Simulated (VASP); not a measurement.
# Mn2Sb2O3 (R-3m) in VASP: single point with r2SCAN

Aim: the single point of Mn2Sb2O3 with r2SCAN.

All numbers are computed with VASP 6.6.1; they aren't measurements. Logs are shortened: lines on timing, memory, paths and dates and some standing lists are left out, and cuts for length are marked.

## 1. Starting point

It takes space group R-3m (No. 166, trigonal). Conventional cell: a = 5.349 Å, b = 5.349 Å, c = 12.771 Å, α = 90.00°, β = 90.00°, γ = 120.00°. O (site symmetry 2/m) has 2 Mn at 1.81 Å as nearest neighbours. Around Mn (site symmetry 3m) lie 3 O at 1.81 Å. Around Sb (site symmetry -3m) lie 6 O at 2.63 Å. Sb (site symmetry -3m) has 6 O at 2.67 Å as nearest neighbours.

The cell was built by a generator and needn't be a form met in nature.

## 2. Single point, r2SCAN

POSCAR reads:

```
Mn2Sb2O3
1.0
    2.6745610600      1.5441591900      4.2568970800
   -2.6745610600      1.5441591900      4.2568970800
    0.0000000000     -3.0883173800      4.2568970800
O Mn Sb
3 2 2
Direct
    0.0000000000      0.0000000000      0.5000000000
    0.5000000000      0.0000000000      0.0000000000
    0.0000000000      0.5000000000      0.0000000000
    0.2401300000      0.2401300000      0.2401300000
    0.7598700000      0.7598700000      0.7598700000
    0.0000000000      0.0000000000      0.0000000000
    0.5000000000      0.5000000000      0.5000000000
```

INCAR.step1 reads:

```
SYSTEM = Mn2Sb2O3
ALGO     = Normal         ! electronic algorithm
EDIFF    = 1E-4           ! SCF threshold, eV
ENCUT    = 520            ! plane-wave cutoff, eV
GGA      = PE             ! functional
ISMEAR   = -5             ! smearing method
LASPH    = .TRUE.         ! aspherical terms in the spheres
LCHARG   = .FALSE.        ! write CHGCAR
LMAXMIX  = 4              ! l up to which the mixer works
LREAL    = .FALSE.        ! projectors in reciprocal space
LWAVE    = .TRUE.         ! write WAVECAR
NELM     = 100            ! most SCF steps
PREC     = Accurate       ! precision mode
SIGMA    = 0.1            ! smearing width, eV
```

INCAR.step2 reads:

```
SYSTEM = Mn2Sb2O3
ALGO     = Normal         ! electronic algorithm
EDIFF    = 1E-6           ! SCF threshold, eV
ENCUT    = 520            ! plane-wave cutoff, eV
ISIF     = 2              ! what is computed and relaxed
ISMEAR   = -1             ! smearing method
ISTART   = 1            
LASPH    = .TRUE.         ! aspherical terms in the spheres
LCHARG   = .FALSE.        ! write CHGCAR
LMAXMIX  = 4              ! l up to which the mixer works
LMIXTAU  = .TRUE.       
LORBIT   = 11             ! projections on sites
LREAL    = .FALSE.        ! projectors in reciprocal space
LWAVE    = .FALSE.        ! write WAVECAR
METAGGA  = R2SCAN         ! meta-GGA
NELM     = 100            ! most SCF steps
PREC     = Accurate       ! precision mode
SIGMA    = 0.1            ! smearing width, eV
```

KPOINTS reads:

```
k-points
0
G
  8 8 8
  0 0 0
```

Potentials or basis: VASP PAW PBE potentials, release 64 (O, Mn_pv, Sb).

Command:

```console
> cat potpaw_PBE.64/O/POTCAR potpaw_PBE.64/Mn_pv/POTCAR potpaw_PBE.64/Sb/POTCAR > POTCAR
> cp INCAR.step1 INCAR
> mpirun -np 1 vasp_std > vasp.out
> cp INCAR.step2 INCAR
> mpirun -np 1 vasp_std > vasp.out
```

OUTCAR:

```text
SYSTEM = Mn2Sb2O3
   EDIFF = 1E-6
   ENCUT = 520
   ISIF = 2
   ISMEAR = -1
   ISTART = 1
   LASPH = .TRUE.
   LORBIT = 11
   LREAL = .FALSE.
   METAGGA = R2SCAN
   NELM = 100
   PREC = Accurate

 ion  position               nearest neighbor table
   1  0.000  0.000  0.500-   4 1.81   5 1.81   6 2.63   6 2.63   7 2.67   7 2.67
   2  0.500  0.000  0.000-   4 1.81   5 1.81   6 2.63   6 2.63   7 2.67   7 2.67
   3  0.000  0.500  0.000-   4 1.81   5 1.81   6 2.63   6 2.63   7 2.67   7 2.67
   4  0.240  0.240  0.240-   2 1.81   3 1.81   1 1.81   6 3.07   7 3.23   7 3.23   7 3.23   6 3.31
                             6 3.31   6 3.31   7 3.32
   5  0.760  0.760  0.760-   2 1.81   3 1.81   1 1.81   6 3.07   7 3.23   7 3.23   7 3.23   6 3.31
                             6 3.31   6 3.31   7 3.32
   6  0.000  0.000  0.000-   1 2.63   1 2.63   3 2.63   2 2.63   3 2.63   2 2.63   5 3.07   4 3.07
                             5 3.31   4 3.31   5 3.31   4 3.31   5 3.31   4 3.31   7 3.75   7 3.75
   7  0.500  0.500  0.500-   1 2.67   1 2.67   2 2.67   2 2.67   3 2.67   3 2.67   5 3.23   4 3.23
                             4 3.23   5 3.23   4 3.23   5 3.23   5 3.32   4 3.32   6 3.75   6 3.75

  LATTYP: Found a trigonal (rhomboedric) cell.
 ALAT       =     5.2591707511
 COS(alpha) =     0.4827498613

  Lattice vectors:

 A1 = (   2.6745610600,   1.5441591900,   4.2568970800)
 A2 = (  -2.6745610600,   1.5441591900,   4.2568970800)
 A3 = (   0.0000000000,  -3.0883173800,   4.2568970800)

Analysis of symmetry for initial positions (statically):
=====================================================================
 Subroutine PRICEL returns:
 Original cell was already a primitive cell.

 Routine SETGRP: Setting up the symmetry group for a
 trigonal (rhombohedral) supercell.

 Subroutine GETGRP returns: Found 12 space group operations
 (whereof 12 operations were pure point group operations)
 out of a pool of 12 trial point group operations.

The static configuration has the point symmetry D_3d.

Analysis of symmetry for dynamics (positions and initial velocities):
=====================================================================
 Subroutine PRICEL returns:
 Original cell was already a primitive cell.

 Routine SETGRP: Setting up the symmetry group for a
 trigonal (rhombohedral) supercell.

 Subroutine GETGRP returns: Found 12 space group operations
 (whereof 12 operations were pure point group operations)
 out of a pool of 12 trial point group operations.

The dynamic configuration has the point symmetry D_3d.

 Subroutine INISYM returns: Found 12 space group operations
 (whereof 12 operations are pure point group operations),
 and found     1 'primitive' translations

----------------------------------------------------------------------------------------

                                     Primitive cell

  volume of cell :     105.4846

  direct lattice vectors                    reciprocal lattice vectors
     2.674561060  1.544159190  4.256897080     0.186946564  0.107933627  0.078304289
    -2.674561060  1.544159190  4.256897080    -0.186946564  0.107933627  0.078304289
     0.000000000 -3.088317380  4.256897080     0.000000000 -0.215867255  0.078304314

  length of vectors
     5.259170773  5.259170773  5.259170751     0.229630676  0.229630676  0.229630654

  position of ions in fractional coordinates (direct lattice)
     0.000000000  0.000000000  0.500000000
     0.500000000  0.000000000  0.000000000
     0.000000000  0.500000000  0.000000000
     0.240130000  0.240130000  0.240130000
     0.759870000  0.759870000  0.759870000
     0.000000000  0.000000000  0.000000000
     0.500000000  0.500000000  0.500000000

  ion indices of the primitive-cell ions
   primitive index   ion index
                 1           1
                 2           2
                 3           3
                 4           4
                 5           5
                 6           6
                 7           7

----------------------------------------------------------------------------------------

 KPOINTS: k-points

Automatic generation of k-mesh.
 Grid dimensions read from file:
 generate k-points for:    8    8    8

 Generating k-lattice:

  Cartesian coordinates                     Fractional coordinates (reciprocal lattice)
     0.023368320  0.013491703  0.009788036     0.125000000  0.000000000  0.000000000
    -0.023368320  0.013491703  0.009788036     0.000000000  0.125000000  0.000000000
     0.000000000 -0.026983407  0.009788039     0.000000000  0.000000000  0.125000000

  Length of vectors
     0.028703834  0.028703834  0.028703832

  Shift w.r.t. Gamma in fractional coordinates (k-lattice)
     0.000000000  0.000000000  0.000000000

 Subroutine IBZKPT returns following result:
 ===========================================

 Found     65 irreducible k-points:

 Following reciprocal coordinates:
            Coordinates               Weight
  0.000000  0.000000  0.000000      1.000000
  0.125000 -0.000000  0.000000      6.000000
  0.250000 -0.000000  0.000000      6.000000
  0.375000  0.000000  0.000000      6.000000
  0.500000 -0.000000  0.000000      3.000000
  0.125000  0.125000  0.000000      6.000000
[... 16 lines left out ...]
  0.250000  0.125000  0.125000      6.000000
  0.375000  0.125000  0.125000      6.000000
 [... further k-points ...]
   k-points           NKPTS =     65   k-points in BZ     NKDIM =     65   number of bands    NBANDS=     32
   number of dos      NEDOS =    301   number of ions     NIONS =      7
   total plane-waves  NPLWV =  64000
   dimension x,y,z NGX =    40 NGY =   40 NGZ =   40
   dimension x,y,z NGXF=    80 NGYF=   80 NGZF=   80
   ions per type =               3   2   2
   NGX,Y,Z   is equivalent  to a cutoff of  12.64, 12.64, 12.64 a.u.
   NGXF,Y,Z  is equivalent  to a cutoff of  25.29, 25.29, 25.29 a.u.
 SYSTEM =  Mn2Sb2O3
   PREC   = accura    normal or accurate (medium, high low for compatibility)
   ISTART =      1    job   : 0-new  1-cont  2-samecut
   ICHARG =      0    charge: 1-file 2-atom 10-const
   ISPIN  =      1    spin polarized calculation?
   LNONCOLLINEAR =      F non collinear calculations
   LSORBIT =      F    spin-orbit coupling
   LASPH  =      T    aspherical Exc in radial PAW
   ENCUT  =  520.0 eV  38.22 Ry    6.18 a.u.   9.78  9.78  9.78*2*pi/ulx,y,z
   NELM   =    100;   NELMIN=  2; NELMDL=  0     # of ELM steps
   EDIFF  = 0.1E-05   stopping-criterion for ELM
   LREAL  =      F    real-space projection
   EDIFFG = 0.1E-04   stopping-criterion for IOM
   NSW    =      0    number of steps for IOM
   IBRION =     -1    ionic relax: 0-MD 1-quasi-New 2-CG
   NFREE  =      0    steps in history (QN), initial steepest desc. (CG)
   ISIF   =      2    stress and relaxation
   ISYM   =      2    0-nonsym 1-usesym 2-fastsym
   POTIM  = 0.5000    time-step for ionic-motion
   TEBEG  =    0.0;   TEEND  =   0.0 temperature during run
   PSTRESS=    0.0 pullay stress
   NELECT =      54.0000    total number of electrons
   NUPDOWN=      -1.0000    fix difference up-down
   EMIN   =  10.00;   EMAX   =-10.00  energy-range for DOS
   EFERMI =   0.00;   METHOD = LEGACY
   ISMEAR =    -1;   SIGMA  =   0.10  broadening in eV -4-tet -1-fermi 0-gaus
   EFERMI_NEDOS =   21; number of points for ismear=-14 and -15
   IALGO  =     38    algorithm
   IMIX   =      4    mixing-type and parameters
     AMIX     =   0.40;   BMIX     =  1.00
     AMIX_MAG =   1.60;   BMIX_MAG =  1.00
  volume/ion in A,a.u.               =      15.07       101.69
  Fermi-wavevector in a.u.,A,eV,Ry     =   1.309613  2.474811 23.335180  1.715087
  Thomas-Fermi vector in A             =   2.440200
   LORBIT       =     11    0 simple, 1 ext, 2 COOP (PROOUT), +10 PAW based schemes
   METAGGA = R2SCAN    functional components
   LHFCALC =     F    Hartree Fock is set to
   AEXX    =    0.0000 exact exchange contribution
   IVDW    =     0    specifies the selected vdW correction
   LEPSILON=     F    determine dielectric tensor
   LRPA    =     F    only Hartree local field effects (RPA)
 non-spin polarized calculation
  energy-cutoff  :      520.00
  volume of cell :      105.48
 maximum number of plane-waves:      2856
   NGX = 19   NGY = 19   NGZ = 19

 number of electron      54.0000007 magnetization

 Free energy of the ion-electron system (eV)
  ---------------------------------------------------
  ext. energy  EPLUGINS =         0.00000000
  ---------------------------------------------------
  free energy    TOTEN  =       -98.94659680 eV

  energy without entropy =      -98.66702893  energy(sigma->0) =      -98.80681287

 E-fermi :   7.8441     XC(G=0): -11.6011

 val. band max:        7.8407475297   @ k =  -0.2500   0.2500   0.2500
 cond. band min:       7.8465677536   @ k =   0.2500   0.1250   0.0000
 fundamental gap:      0.0058202238
 Fermi energy:         7.8441022259

 k-point     1 :       0.0000    0.0000    0.0000
  band No.  band energies     occupation
      1     -42.5507      2.00000
      2     -42.5507      2.00000
      3     -42.5398      2.00000
      4     -42.5398      2.00000
      5     -42.3672      2.00000
      6     -42.3590      2.00000
[... 24 lines left out ...]
     31       8.3215      0.01676
     32       9.1618      0.00000

 k-point     2 :       0.1250   -0.0000    0.0000
  band No.  band energies     occupation
      1     -42.5506      2.00000
      2     -42.5503      2.00000
      3     -42.5402      2.00000
      4     -42.5398      2.00000
      5     -42.3669      2.00000
      6     -42.3592      2.00000
[... 24 lines left out ...]
     31       8.3772      0.00963
     32       9.5419      0.00000
[... 733 lines left out ...]
     31       8.3424      0.01361
     32       9.7254      0.00000

 k-point    24 :       0.3750    0.1250    0.1250
  band No.  band energies     occupation
      1     -42.5503      2.00000
      2     -42.5495      2.00000
      3     -42.5411      2.00000
      4     -42.5402      2.00000
      5     -42.3658      2.00000
      6     -42.3602      2.00000
[... 24 lines left out ...]
     31       8.5384      0.00193
     32       9.4246      0.00000

 [... further k-points ...]

------------------------ aborting loop because EDIFF is reached ----------------------------------------

  FORCE on cell =-STRESS in cart. coord.  units (eV):
  Direction    XX          YY          ZZ          XY          YZ          ZX
  --------------------------------------------------------------------------------------
  -------------------------------------------------------------------------------------
  Total        0.2693055      0.2693056     -1.1308617      0.0000000     -0.0000001      0.0000000
  in kB        4.0904107      4.0904123    -17.1763617      0.0000000     -0.0000013      0.0000000
  external PRESSURE =      -2.9985129 kB  Pullay stress =       0.0000000 kB

 VOLUME and BASIS-vectors are now :
 -----------------------------------------------------------------------------
  energy-cutoff  :      520.00
  volume of cell :      105.48
      direct lattice vectors                 reciprocal lattice vectors
     2.674561060  1.544159190  4.256897080     0.186946564  0.107933627  0.078304289
    -2.674561060  1.544159190  4.256897080    -0.186946564  0.107933627  0.078304289
     0.000000000 -3.088317380  4.256897080     0.000000000 -0.215867255  0.078304314

 POSITION                                       TOTAL-FORCE (eV/Angst)
 -----------------------------------------------------------------------------------
      0.00000     -1.54416      2.12845         0.000000      0.000000     -0.000000
      1.33728      0.77208      2.12845         0.000000      0.000000      0.000000
     -1.33728      0.77208      2.12845        -0.000000      0.000000     -0.000000
      0.00000      0.00000      3.06663         0.000000      0.000000      1.546969
      0.00000      0.00000      9.70407         0.000000     -0.000000     -1.546969
      0.00000      0.00000      0.00000         0.000000      0.000000      0.000000
      0.00000      0.00000      6.38535         0.000000      0.000000      0.000000
 -----------------------------------------------------------------------------------
    total drift:                               -0.000000     -0.000000      0.000000

  FREE ENERGIE OF THE ION-ELECTRON SYSTEM (eV)
  ---------------------------------------------------
  free  energy   TOTEN  =       -98.9465968037 eV

  energy  without entropy=      -98.6670289281  energy(sigma->0) =      -98.80681287

 total charge

# of ion       s       p       d       tot
------------------------------------------
    1        1.588   3.449   0.000   5.037
    2        1.588   3.449   0.000   5.037
    3        1.588   3.449   0.000   5.037
    4        0.309   6.306   5.217  11.832
    5        0.309   6.306   5.217  11.832
    6        1.308   0.840   0.046   2.194
    7        1.292   0.886   0.040   2.218
--------------------------------------------------
tot          7.982  24.686  10.520  43.189
```

It took 6.8 min on 1 thread of Intel Xeon 6975P-C (Granite Rapids), shared host; peak memory 0.39 GiB.

What came out:

- Free energy: -98.9466 eV
- Pressure: -0.3 GPa
- Largest force: 1.547 eV/Å
- Band gap on the k mesh: none (metal or under the smearing width)
- Valence electrons inside the program's atomic spheres: O 5.04; Mn 11.83; Sb 2.19, 2.22

Forces in eV/Å, atoms in the order of the input:
```
O    0.000  0.000  0.000
O    0.000  0.000  0.000
O    0.000  0.000  0.000
Mn   0.000  0.000  1.547
Mn   0.000  0.000 -1.547
Sb   0.000  0.000  0.000
Sb   0.000  0.000  0.000
```

Stress tensor (GPa, compression positive):
```
 0.41  0.00  0.00
 0.00  0.41  0.00
 0.00  0.00 -1.72
```

Caveat: the PAW data sets were made with another functional, which shifts forces and pressure a little; the run has no spin polarisation; semilocal functionals often make such compounds metallic where correlation or magnetic order opens a gap, which also shifts bond lengths. Spin-orbit coupling is left out, which matters for the levels of Sb.
